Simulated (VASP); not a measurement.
# H6C3F4 in VASP: a series of runs, part 2 of 2

VASP 6.6.1.

## 3. Single point, PBE+D3(BJ)

INCAR reads:

```
SYSTEM = H6C3F4
PREC = Accurate
ENCUT = 520
EDIFF = 1E-6
ISMEAR = -1
SIGMA = 0.02
LREAL = Auto
LASPH = .True.
NELM = 60
ALGO = Normal
ISIF = 2
LWAVE = .False.
LCHARG = .False.
GGA = PE
IVDW = 12
NBANDS = 94
```

KPOINTS reads:

```
regular mesh
0
Gamma
  1 1 1
  0 0 0
```

POSCAR reads:

```
H6C3F4
1.0
    8.9365910000      0.0000000000      0.0000000000
    0.0000000000      8.9365910000      0.0000000000
    0.0000000000      0.0000000000      8.9365910000
C H F
9 18 12
Direct
    0.1624826000      0.0443623000      0.3535957000
    0.3189176000      0.0726290000      0.2917317000
    0.9931722000      0.2677789000      0.9150739000
    0.8429799000      0.1890528000      0.8965661000
    0.6347016000      0.5807012000      0.9820809000
    0.6345462000      0.5825414000      0.8115093000
    0.0833097000      0.7855953000      0.9046433000
    0.8694035000      0.3233292000      0.4062541000
    0.7529368000      0.7581024000      0.4642334000
    0.1143805000      0.1465307000      0.4005254000
    0.0869049000      0.0044549000      0.2661312000
    0.1645521000     -0.0398731000      0.4422226000
    0.3670197000     -0.0295395000      0.2448020000
    0.3168481000      0.1568644000      0.2031047000
    0.3944953000      0.1125363000      0.3791961000
    0.9803766000      0.3892702000      0.9095307000
    1.0443176000      0.2406579000      1.0227922000
    1.0715798000      0.2346090000      0.8272866000
    0.8557755000      0.0675615000      0.9021093000
    0.7645722000      0.2222227000      0.9843534000
    0.7918345000      0.2161738000      0.7888479000
    0.6321504000      0.6942090000      1.0275129000
    0.5373182000      0.5209869000      1.0257305000
    0.7347569000      0.5254771000      1.0255991000
    0.6370973000      0.4690336000      0.7660773000
    0.5344909000      0.6377656000      0.7679911000
    0.7319296000      0.6422557000      0.7678597000
    0.1199196000      0.6414310000      0.9051729000
    0.0022401000      0.8157179000      0.7836299000
    0.0040565000      0.8170714000      1.0265125000
    0.2070227000      0.8681610000      0.9032580000
    0.8694584000      0.2028866000      0.3189759000
    1.0067625000      0.3469923000      0.4581815000
    0.8250864000      0.4415367000      0.3275974000
    0.7763066000      0.3019011000      0.5202616000
    0.6504693000      0.6515236000      0.4479468000
    0.8720243000      0.7254760000      0.3813022000
    0.6962584000      0.8884749000      0.4204785000
    0.7929952000      0.7669354000      0.6072062000
```

Potentials or basis: VASP PAW PBE potentials, release 64 (C, H, F).

Started as:

```
> cat potpaw_PBE.64/C/POTCAR potpaw_PBE.64/H/POTCAR potpaw_PBE.64/F/POTCAR > POTCAR
> mpirun -np 1 vasp_gam > vasp.out
```

OUTCAR:

```text
SYSTEM = H6C3F4
   PREC = Accurate
   ENCUT = 520
   EDIFF = 1E-6
   ISMEAR = -1
   LREAL = Auto
   LASPH = .True.
   NELM = 60
   ISIF = 2
   GGA = PE
   IVDW = 12
 IVDW          = 12

 ion  position               nearest neighbor table
   1  0.162  0.044  0.354-  10 1.09  12 1.09  11 1.09   2 1.52
   2  0.319  0.073  0.292-  15 1.09  13 1.09  14 1.09   1 1.52
   3  0.993  0.268  0.915-  16 1.09  18 1.09  17 1.09   4 1.52
   4  0.843  0.189  0.897-  19 1.09  21 1.09  20 1.09   3 1.52
   5  0.635  0.581  0.982-  22 1.09  24 1.09  23 1.09   6 1.52
   6  0.635  0.583  0.812-  25 1.09  26 1.09  27 1.09   5 1.52
   7  0.083  0.786  0.905-  29 1.33  28 1.33  30 1.33  31 1.33
   8  0.869  0.323  0.406-  33 1.33  34 1.33  35 1.33  32 1.33
   9  0.753  0.758  0.464-  36 1.33  37 1.33  39 1.33  38 1.33
  10  0.114  0.147  0.401-   1 1.09
  11  0.087  0.004  0.266-   1 1.09
  12  0.165  0.960  0.442-   1 1.09
  13  0.367  0.970  0.245-   2 1.09
  14  0.317  0.157  0.203-   2 1.09
  15  0.394  0.113  0.379-   2 1.09
[... 22 lines left out ...]
  38  0.696  0.888  0.420-   9 1.33
  39  0.793  0.767  0.607-   9 1.33

  LATTYP: Found a simple cubic cell.
 ALAT       =     8.9365910000

  Lattice vectors:

 A1 = (   8.9365910000,   0.0000000000,   0.0000000000)
 A2 = (   0.0000000000,   8.9365910000,   0.0000000000)
 A3 = (   0.0000000000,   0.0000000000,   8.9365910000)

Analysis of symmetry for initial positions (statically):
=====================================================================
 Subroutine PRICEL returns:
 Original cell was already a primitive cell.

 Routine SETGRP: Setting up the symmetry group for a
 simple cubic supercell.

 Subroutine GETGRP returns: Found  1 space group operations
 (whereof  1 operations were pure point group operations)
 out of a pool of 48 trial point group operations.

The static configuration has the point symmetry C_1 .

Analysis of symmetry for dynamics (positions and initial velocities):
=====================================================================
 Subroutine PRICEL returns:
[... 184 lines left out ...]
   GGA     = PE    functional components
   LHFCALC =     F    Hartree Fock is set to
   AEXX    =    0.0000 exact exchange contribution
   IVDW    =    12    specifies the selected vdW correction
   LEPSILON=     F    determine dielectric tensor
   LRPA    =     F    only Hartree local field effects (RPA)
 non-spin polarized calculation
  energy-cutoff  :      520.00
  volume of cell :      713.70
 maximum number of plane-waves:      9655
 NGX is ok and might be reduce to    70
   NGX = 33   NGY = 33   NGZ = 33

 number of electron     137.9999981 magnetization

 Free energy of the ion-electron system (eV)
  ---------------------------------------------------
  ext. energy  EPLUGINS =         0.00000000
  ---------------------------------------------------
  free energy    TOTEN  =      -197.85436141 eV

  energy without entropy =     -197.85436141  energy(sigma->0) =     -197.85436141

 E-fermi :  -4.9887     XC(G=0):  -5.2335

 val. band max:       -5.4781923282   @ k =   0.0000   0.0000   0.0000
 cond. band min:       1.0221553825   @ k =   0.0000   0.0000   0.0000
 fundamental gap:      6.5003477108
 Fermi energy:        -4.9886984496

 k-point     1 :       0.0000    0.0000    0.0000
  band No.  band energies     occupation
      1     -32.5063      2.00000
      2     -32.4798      2.00000
      3     -32.4223      2.00000
      4     -29.5414      2.00000
      5     -29.5268      2.00000
      6     -29.4889      2.00000
[... 73 lines left out ...]
     80       4.0354      0.00000
     81       4.1646      0.00000
 [bands above 81 left out]

------------------------ aborting loop because EDIFF is reached ----------------------------------------

 Edisp (eV)   -0.95554

 E8    (eV) :    -0.2146

  FORCE on cell =-STRESS in cart. coord.  units (eV):
  Direction    XX          YY          ZZ          XY          YZ          ZX
  --------------------------------------------------------------------------------------
  -------------------------------------------------------------------------------------
  Total       6.08407     6.80796     6.22603    -0.27503    -0.48225    -0.18593
  in kB      13.65806    15.28312    13.97675    -0.61741    -1.08259    -0.41740
  external pressure =       14.31 kB  Pullay stress =        0.00 kB

 VOLUME and BASIS-vectors are now :
 -----------------------------------------------------------------------------
  energy-cutoff  :      520.00
  volume of cell :      713.70
      direct lattice vectors                 reciprocal lattice vectors
     8.936591000  0.000000000  0.000000000     0.111899493  0.000000000  0.000000000
     0.000000000  8.936591000  0.000000000     0.000000000  0.111899493  0.000000000
     0.000000000  0.000000000  8.936591000     0.000000000  0.000000000  0.111899493

 POSITION                                       TOTAL-FORCE (eV/Angst)
 -----------------------------------------------------------------------------------
      1.45204      0.39645      3.15994         0.159575      0.052416     -0.000108
      2.85004      0.64906      2.60709        -0.116970     -0.059441      0.055300
      8.87557      2.39303      8.17764        -0.156656     -0.049153     -0.017447
      7.53337      1.68949      8.01224         0.110882      0.044955      0.014620
      5.67207      5.18949      8.77646        -0.055717     -0.044103     -0.124897
      5.67068      5.20593      7.25213         0.143701     -0.051068      0.290305
[... 31 lines left out ...]
      6.22218      7.93994      3.75764        -0.330445      0.749452     -0.241508
      7.08667      6.85379      5.42635         0.356030      0.469281      0.140271
 -----------------------------------------------------------------------------------
    total drift:                                0.007757      0.006530      0.020238

  FREE ENERGIE OF THE ION-ELECTRON SYSTEM (eV)
  ---------------------------------------------------
  free  energy   TOTEN  =      -198.8098981485 eV

  energy  without entropy=     -198.8098981485  energy(sigma->0) =     -198.80989815
```

stdout:

```text
POSCAR found type information on POSCAR C H F
 POSCAR found :  3 types and      39 ions
 scaLAPACK will be used
 LDA part: xc-table for (Slater+PW92), standard interpolation
 POSCAR, INCAR and KPOINTS ok, starting setup
 FFT: planning ... GRIDC
 FFT: planning ... GRID_SOFT
 FFT: planning ... GRID
 WAVECAR not read
 entering main loop
```

Run time: 4.3 min. Hardware: 1 thread of Intel Xeon Platinum 8375C at 2.90GHz (Ice Lake), shared host; peak memory 0.63 GiB.

Results:

- Free energy: -198.8099 eV
- Pressure: 1.4 GPa
- Largest force: 0.903 eV/Å
- Band gap on the k mesh: 6.50 eV, direct
- Dispersion energy per atom: -0.025 eV

Forces in eV/Å, atoms in the order of the input:
```
C    0.160  0.052  0.000
C   -0.117 -0.059  0.055
C   -0.157 -0.049 -0.017
C    0.111  0.045  0.015
C   -0.056 -0.044 -0.125
C    0.144 -0.051  0.290
C    0.053  0.044  0.021
C   -0.168 -0.024 -0.171
C   -0.036  0.037 -0.159
H    0.180 -0.185 -0.007
H   -0.127 -0.074 -0.112
H   -0.010 -0.176  0.154
H    0.123 -0.154 -0.098
H    0.023  0.146 -0.166
H    0.160  0.069  0.129
H    0.000  0.171 -0.010
H    0.115 -0.038  0.186
H    0.161 -0.035 -0.144
H   -0.027 -0.187  0.010
H   -0.149  0.035  0.139
H   -0.088  0.012 -0.126
H    0.000  0.198  0.107
H   -0.152 -0.100  0.135
H    0.160 -0.090  0.103
H   -0.020 -0.195 -0.086
H   -0.166  0.102 -0.104
H   -0.191 -0.275  0.316
F    0.220 -0.805 -0.002
F   -0.285  0.189 -0.532
F   -0.465  0.160  0.699
F    0.706  0.464  0.000
F   -0.191 -0.560 -0.484
F    0.704  0.394  0.406
F   -0.152  0.353 -0.489
F   -0.524 -0.113  0.637
F   -0.655 -0.471 -0.053
F    0.688  0.000 -0.414
F   -0.330  0.749 -0.242
F    0.356  0.469  0.140
```

Expect the measured gap to be larger: semilocal functionals such as PBE lack the derivative discontinuity.

## 4. Single point, PBE+D3(BJ)

INCAR reads:

```
  PREC = Accurate
  ENCUT = 520
  EDIFF = 1E-6
  ISMEAR = -1
  SIGMA = 0.02
  LREAL = Auto
  LASPH = True
  NELM = 100
  ALGO = Normal
  ISIF = 2
  LWAVE = False
  LCHARG = False
  GGA = PE
  IVDW = 12
  NBANDS = 94
```

KPOINTS reads:

```
regular mesh
0
Gamma
  1 1 1
```

POSCAR reads:

```
H6C3F4
1.0
    8.9365910000      0.0000000000      0.0000000000
    0.0000000000      8.9365910000      0.0000000000
    0.0000000000      0.0000000000      8.9365910000
C H F
9 18 12
Direct
    0.1057897805     -0.0436184223      0.3099168352
    0.2611510362     -0.0465613789      0.2178571225
    0.9306009417      0.2467383816      1.0068380661
    0.8806378182      0.2320124083      0.8418982138
    0.6364283651      0.6815462406      1.0429592224
    0.6249810470      0.6086884809      0.8890190902
    0.0884677390      0.8306075549      0.8686645724
    0.8407904088      0.3088649799      0.4170829794
    0.7748368477      0.7419048270      0.4133343464
    0.1227985034     -0.1333953853      0.3926217503
    0.0722423125      0.0721751728      0.3461722708
    0.0021708502     -0.0842938879      0.2368128966
    0.3187568951      0.0275048953      0.2881635738
    0.3306741911     -0.1628473318      0.2440751736
    0.2623036010     -0.0142448054      0.0982925144
    1.0111797664      0.1424032945      1.0525713888
    0.9993855599      0.3482647914      1.0414821491
    0.8244754627      0.2388158975      1.0824933132
    0.9920785230      0.2305017652      0.7762355914
    0.8368403567      0.1186917920      0.8199659132
    0.8039083360      0.3167762741      0.7926176771
    0.6688904080      0.5967152351      1.1071783413
    0.7211362812      0.7713903434      1.0467861850
    0.5213397368      0.7187752019      1.0834332689
    0.5976887607      0.4845807534      0.8815442040
    0.5454652675      0.6546567925      0.8082724162
    0.7479697795      0.6162416966      0.8606189989
    0.1071325744      0.6854067731      0.8921522760
    0.0262963808      0.8647704701      0.7394430382
   -0.0048452480      0.8828981879      0.9780910864
    0.2221093032      0.9062628020      0.8538378896
    0.7755865743      0.1605981520      0.3830543437
    0.9898629131      0.3004613280      0.4390040900
    0.7914651124      0.4044383367      0.3099168352
    0.7775671954      0.3356649085      0.5611759562
    0.6914381558      0.6270399977      0.4396195372
    0.8534686213      0.7308827270      0.2901218149
    0.6818483692      0.8559080303      0.4100445013
    0.8845319205      0.7710098851      0.5217425750
```

Started as:

```
> cat potpaw_PBE.64/C/POTCAR potpaw_PBE.64/H/POTCAR potpaw_PBE.64/F/POTCAR > POTCAR
> mpirun -np 1 vasp_gam > vasp.out
```

Run time: 4.2 min. Hardware: 1 thread of Intel Xeon Platinum 8375C at 2.90GHz (Ice Lake), shared host; peak memory 0.64 GiB.

It converged, with:

```
Free energy                : -195.6259 eV
Pressure                   : -1.4 GPa
Largest force              : 4.515 eV/Å
Band gap on the k mesh     : 5.97 eV, direct
Dispersion energy per atom : -0.026 eV
```

Forces on the atoms (eV/Å):
```
C   -1.003 -1.080 -2.882
C   -0.551 -2.620  1.280
C    0.021 -1.552  2.351
C    2.444 -0.427 -0.406
C   -3.167  2.577 -1.927
C    1.420 -1.001 -0.598
C    0.054  1.603 -0.195
C   -2.445 -2.642  1.796
C    1.705  1.991  1.362
H   -0.432  0.794  0.490
H    0.644 -1.089  0.188
H    1.970  0.744  1.191
H    1.611  1.490  0.340
H   -1.720  2.156 -1.035
H   -0.027 -0.140  0.611
H   -1.849  2.128 -1.337
H   -0.899 -0.626 -0.681
H    1.537  0.259 -0.814
H   -1.382  0.318  0.249
H   -0.273  0.225  0.177
H    0.505 -0.296  0.803
H    1.416 -2.959  3.071
H   -0.545 -0.047 -0.085
H    1.180  0.006 -0.140
H    0.207  0.928  0.793
H    0.406  0.698 -0.181
H   -1.044 -0.219 -1.135
F    0.376 -0.255 -0.213
F   -1.290 -0.721 -1.074
F    0.978 -0.076 -0.229
F   -0.041 -0.692  1.585
F    1.724  2.669  0.100
F   -1.242  0.382 -1.024
F    1.219 -1.084  1.324
F    0.727  0.528 -2.634
F   -0.456 -2.199  0.824
F    0.124 -0.681 -1.558
F   -0.522  1.709 -0.282
F   -1.380 -0.801 -0.106
```

Stress tensor (GPa, compression positive):
```
-3.39  0.16 -0.07
 0.16 -0.84  0.12
-0.07  0.12  0.09
```

Levels at points of the mesh, in eV from the valence-band top:
| k point | band 66 | band 67 | band 68 | band 69 | band 70 | band 71 | band 72 | band 73 |
| --- | --- | --- | --- | --- | --- | --- | --- | --- |
| (0.00, 0.00, 0.00) | -0.28 | -0.09 | -0.07 | 0.00 | 5.97 | 6.95 | 7.25 | 7.46 |

## 5. Single point, PBE+D3(BJ)

INCAR reads:

```
SYSTEM = H6C3F4
PREC     = Accurate       ! precision mode
ENCUT    = 520            ! plane-wave cutoff, eV
EDIFF    = 1E-6           ! SCF threshold, eV
ISMEAR   = -1             ! smearing method
SIGMA    = 0.02           ! smearing width, eV
LREAL    = Auto         
LASPH    = .True.         ! aspherical terms in the spheres
NELM     = 100            ! most SCF steps
ALGO     = Normal         ! electronic algorithm
ISIF     = 2              ! what is computed and relaxed
LWAVE    = .False.        ! write WAVECAR
LCHARG   = .False.        ! write CHGCAR
GGA      = PE             ! functional
IVDW     = 12             ! dispersion correction
NBANDS   = 94             ! bands
```

KPOINTS reads:

```
Automatic mesh
0
Gamma
  1 1 1
  0 0 0
```

POSCAR reads:

```
H6C3F4
1.0
    8.9365910000      0.0000000000      0.0000000000
    0.0000000000      8.9365910000      0.0000000000
    0.0000000000      0.0000000000      8.9365910000
C H F
9 18 12
Direct
    0.1702550783     -0.0663004495      0.3604842160
    0.2987492658     -0.0507687999      0.2563169781
    0.8725810547      0.2308598435      1.0201988655
    0.9294707568      0.2232059182      0.8512418214
    0.5918923670      0.7626845628      1.0031677627
    0.6104117331      0.6236718230      0.8989557651
    0.0762035546      0.8338750201      0.8602833004
    0.8416072751      0.3001703894      0.4173515382
    0.7788652295      0.7371826684      0.4101899706
    0.1601057943     -0.0393998114      0.4792655275
    0.0617013803      0.0031331858      0.3145047144
    0.1368866495     -0.1869504826      0.3494061662
    0.4040578784      0.0130474809      0.3001480095
    0.3474703050     -0.1542198809      0.1954324641
    0.2718710076      0.0269565878      0.1749884268
    0.7352803770      0.2158093618      1.0199750666
    0.9439393612      0.1671778422      1.1043920439
    0.8860089938      0.3542626042      1.0665923952
    0.9024582192      0.3355194391      0.8048930515
    1.0587258609      0.2220981133      0.8541400183
    0.8836031547      0.1344808104      0.7681676380
    0.6850710746      0.8579669809      1.0033803718
    0.4968113680      0.8111034733      0.9668675673
    0.5626530296      0.7307260677      1.1186480393
    0.5218320946      0.6212547939      0.8194287956
    0.7171078994      0.6040782218      0.8477281773
    0.5949696031      0.5120744588      0.9526675217
    0.1095048436      0.6888644674      0.8763073078
    0.0154645099      0.8448635503      0.7247282549
   -0.0110221000      0.8851473677      0.9700678928
    0.1961598108      0.9285308011      0.8548114152
    0.7794135370      0.1647048634      0.4291569347
    0.9790646120      0.2808005872      0.4073365336
    0.7789659390      0.3791042916      0.3147620832
    0.8073100805      0.3627893455      0.5432944173
    0.7024154960      0.6097291462      0.4424505944
    0.8375565134      0.7258808197      0.2733033211
    0.6815574306      0.8453335282      0.4218051380
    0.9038681529      0.7726436177      0.5059199867
```

Started as:

```
> cat potpaw_PBE.64/C/POTCAR potpaw_PBE.64/H/POTCAR potpaw_PBE.64/F/POTCAR > POTCAR
> mpirun -np 1 vasp_gam > vasp.out
```

Wall time 4.7 min (1 thread of Intel Xeon Platinum 8375C at 2.90GHz (Ice Lake), shared host); peak memory 0.63 GiB.

Results (log left out):

- Free energy: -195.6195 eV
- Pressure: 0.3 GPa
- Largest force: 5.639 eV/Å
- Band gap on the k mesh: 5.86 eV, direct
- Dispersion energy per atom: -0.025 eV

Forces on the atoms (eV/Å):
```
C   -3.906 -0.684 -1.008
C    3.995  0.102  0.771
C   -1.610  1.469 -0.114
C    0.938  0.523  0.427
C    3.444 -0.674  0.832
C    0.169 -0.728  1.596
C    0.629  1.065 -0.898
C   -3.472 -1.517  1.783
C    1.503 -0.224  0.799
H    1.149  0.115  0.167
H    2.039 -1.416  0.614
H   -0.263  0.719  0.414
H   -1.158 -1.130  0.061
H   -0.971  1.068  1.087
H   -0.776  1.281 -2.165
H    3.026 -0.213  0.491
H   -1.225 -0.122 -0.923
H   -0.140 -1.756 -1.113
H   -0.011 -0.548 -0.146
H   -1.478 -0.308 -0.260
H    0.548  0.954  1.552
H   -1.373 -1.984 -0.047
H   -3.002  2.042 -1.200
H    0.580 -0.011  0.007
H   -0.539  0.269 -1.182
H    0.797  0.520 -0.649
H   -0.071  0.554  0.559
F    0.537  0.031  0.873
F   -0.944  0.347 -0.013
F   -0.418 -0.537  0.076
F    0.513 -0.829  0.515
F   -1.097 -2.008 -0.953
F    5.502  0.054 -1.234
F   -0.576  0.930 -3.031
F   -0.250  2.059  3.431
F    0.997  0.644  0.479
F   -0.111 -0.037 -0.227
F   -0.537  1.328 -0.086
F   -2.438 -1.347 -1.284
```

Stress tensor (GPa, compression positive):
```
 0.14 -1.21 -0.12
-1.21 -0.55 -1.32
-0.12 -1.32  1.39
```

Levels at points of the mesh, in eV from the valence-band top:
```tsv
k point	band 66	band 67	band 68	band 69	band 70	band 71	band 72	band 73
(0.00, 0.00, 0.00)	-0.52	-0.34	-0.29	0.00	5.86	7.23	7.39	7.53
```

Caveat: the standard files for N, O and F lose accuracy on very short bonds.
